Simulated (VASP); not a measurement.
Calculation: PBE GGA, VASP's PBE PAW potentials (set 64) (plane waves; VASP).

VASP ran on this input.

### INCAR
```
ALGO = Normal
EDIFF = 1E-2
ENCUT = 400
GGA = PE
ISIF = 2
ISMEAR = 0
LASPH = .TRUE.
LCHARG = .FALSE.
LMAXMIX = 4
LREAL = .FALSE.
LWAVE = .FALSE.
NELM = 100
PREC = Accurate
SIGMA = 0.05
SYSTEM = GaAs
```

**POSCAR**
```
GaAs
1
    0.0000000000     2.8250000000     2.8250000000
    2.8250000000     0.0000000000     2.8250000000
    2.8250000000     2.8250000000     0.0000000000
Ga As
1 1
Direct
  0.0000000000   0.0000000000   0.0000000000
  0.2500000000   0.2500000000   0.2500000000
```

### KPOINTS
```
Regular mesh
0
G
 7 7 7
0 0 0
```

POTCAR, in this order: Ga_d As (PBE.64 set). Program: vasp_std.

The resulting files:

### OUTCAR
```
 ion  position               nearest neighbor table
   1  0.000  0.000  0.000-   2 2.45   2 2.45   2 2.45   2 2.45
   2  0.250  0.250  0.250-   1 2.45   1 2.45   1 2.45   1 2.45
  LATTYP: Found a face centered cubic cell.
 ALAT       =     5.6500000000
 Subroutine PRICEL returns:
 Original cell was already a primitive cell.
 Subroutine GETGRP returns: Found 24 space group operations
The static configuration has the point symmetry T_d .
The dynamic configuration has the point symmetry T_d .
 Subroutine INISYM returns: Found 24 space group operations
 Subroutine IBZKPT returns following result:
 Found     20 irreducible k-points:

 Following reciprocal coordinates:
            Coordinates               Weight
  0.000000  0.000000  0.000000      1.000000
  0.142857  0.000000  0.000000      8.000000
  0.285714  0.000000  0.000000      8.000000
  0.428571  0.000000  0.000000      8.000000
  0.142857  0.142857  0.000000      6.000000
  0.285714  0.142857  0.000000     24.000000
  0.428571  0.142857  0.000000     24.000000
 -0.428571  0.142857  0.000000     24.000000
 -0.285714  0.142857  0.000000     24.000000
 -0.142857  0.142857  0.000000     12.000000
  0.285714  0.285714  0.000000      6.000000
  0.428571  0.285714  0.000000     24.000000
 -0.428571  0.285714  0.000000     24.000000
 -0.285714  0.285714  0.000000     12.000000
  0.428571  0.428571  0.000000      6.000000
 -0.428571  0.428571  0.000000     12.000000
  0.428571  0.285714  0.142857     24.000000
 -0.428571  0.285714  0.142857     48.000000
 -0.428571  0.428571  0.142857     24.000000
 -0.285714  0.428571  0.142857     24.000000
   k-points           NKPTS =     20   k-points in BZ     NKDIM =     20   number of bands    NBANDS=     13
   number of dos      NEDOS =    301   number of ions     NIONS =      2
   total plane-waves  NPLWV =  21952
   dimension x,y,z NGX =    28 NGY =   28 NGZ =   28
   dimension x,y,z NGXF=    56 NGYF=   56 NGZF=   56
   ions per type =               1   1
   PREC   = accura    normal or accurate (medium, high low for compatibility)
   ISTART =      0    job   : 0-new  1-cont  2-samecut
   ICHARG =      2    charge: 1-file 2-atom 10-const
   ISPIN  =      1    spin polarized calculation?
   LNONCOLLINEAR =      F non collinear calculations
   LSORBIT =      F    spin-orbit coupling
   INIWAV =      1    electr: 0-lowe 1-rand  2-diag
   ENCUT  =  400.0 eV  29.40 Ry    5.42 a.u.   6.52  6.52  6.52*2*pi/ulx,y,z
   NELM   =    100;   NELMIN=  2; NELMDL= -5     # of ELM steps
   EDIFF  = 0.1E-01   stopping-criterion for ELM
   LREAL  =      F    real-space projection
   NLSPLINE    = F    spline interpolate recip. space projectors
   LMAXMIX     =    4 max onsite mixed and CHGCAR
   VOSKOWN=      0    Vosko Wilk Nusair interpolation
   EDIFFG = 0.1E+00   stopping-criterion for IOM
   NSW    =      0    number of steps for IOM
   NBLOCK =      1;   KBLOCK =      1    inner block; outer block
   IBRION =     -1    ionic relax: 0-MD 1-quasi-New 2-CG
   NFREE  =      0    steps in history (QN), initial steepest desc. (CG)
   ISIF   =      2    stress and relaxation
   ISYM   =      2    0-nonsym 1-usesym 2-fastsym
   TEIN   =    0.0    initial temperature
   TEBEG  =    0.0;   TEEND  =   0.0 temperature during run
   SMASS  =  -3.00    Nose mass-parameter (am)
   PSTRESS=    0.0 pullay stress
   NELECT =      18.0000    total number of electrons
   EFERMI =   0.00;   METHOD = LEGACY
   ISMEAR =     0;   SIGMA  =   0.05  broadening in eV -4-tet -1-fermi 0-gaus
   IALGO  =     38    algorithm
   LDIAG  =      T    sub-space diagonalisation (order eigenvalues)
   IMIX   =      4    mixing-type and parameters
     AMIX     =   0.40;   BMIX     =  1.00
     AMIX_MAG =   1.60;   BMIX_MAG =  1.00
...
```

File OSZICAR:
```
       N       E                     dE             d eps       ncg     rms          rms(c)
DAV:   1     0.715861166070E+02    0.71586E+02   -0.82287E+03   528   0.163E+03
DAV:   2    -0.336065419387E+01   -0.74947E+02   -0.71652E+02   560   0.281E+02
DAV:   3    -0.832651690945E+01   -0.49659E+01   -0.49403E+01   685   0.679E+01
DAV:   4    -0.839863572427E+01   -0.72119E-01   -0.72102E-01   580   0.908E+00
DAV:   5    -0.839989900816E+01   -0.12633E-02   -0.12632E-02   564   0.101E+00    0.292E+00
DAV:   6    -0.825645535907E+01    0.14344E+00   -0.25993E-01   789   0.972E+00    0.177E+00
DAV:   7    -0.823683456712E+01    0.19621E-01   -0.75008E-02   673   0.220E+00    0.567E-01
DAV:   8    -0.823749385119E+01   -0.65928E-03   -0.97058E-03   288   0.144E+00
   1 F= -.82374939E+01 E0= -.82374939E+01  d E =-.122571E-11
```

OUTCAR:
```
------------------------ aborting loop because EDIFF is reached ----------------------------------------
  FORCE on cell =-STRESS in cart. coord.  units (eV):
  Direction    XX          YY          ZZ          XY          YZ          ZX
  --------------------------------------------------------------------------------------
  Total       -0.1614914     -0.1614914     -0.1614914     -0.0000000     -0.0000000      0.0000000
  in kB       -5.7381872     -5.7381872     -5.7381872     -0.0000000     -0.0000000      0.0000000
  external PRESSURE =      -5.7381872 kB  Pullay stress =       0.0000000 kB
  volume of cell :       45.09
      direct lattice vectors                 reciprocal lattice vectors
     0.000000000  2.825000000  2.825000000    -0.176991150  0.176991150  0.176991150
     2.825000000  0.000000000  2.825000000     0.176991150 -0.176991150  0.176991150
     2.825000000  2.825000000  0.000000000     0.176991150  0.176991150 -0.176991150
  FREE ENERGIE OF THE ION-ELECTRON SYSTEM (eV)
  ---------------------------------------------------
  free  energy   TOTEN  =        -8.2374938512 eV

  energy  without entropy=       -8.2374938512  energy(sigma->0) =       -8.23749385
```
(Selected blocks of OUTCAR.)

The compound is GaAs in the zinc blende structure. The cell was not relaxed at this level. The run is one of a series of settings (EDIFF = 1E-2 against the base run), some of them coarse on purpose. This EDIFF is too loose for the stress: PBE's equilibrium cell of GaAs is larger than this one, so a converged run would give a positive pressure, not the negative one printed here.
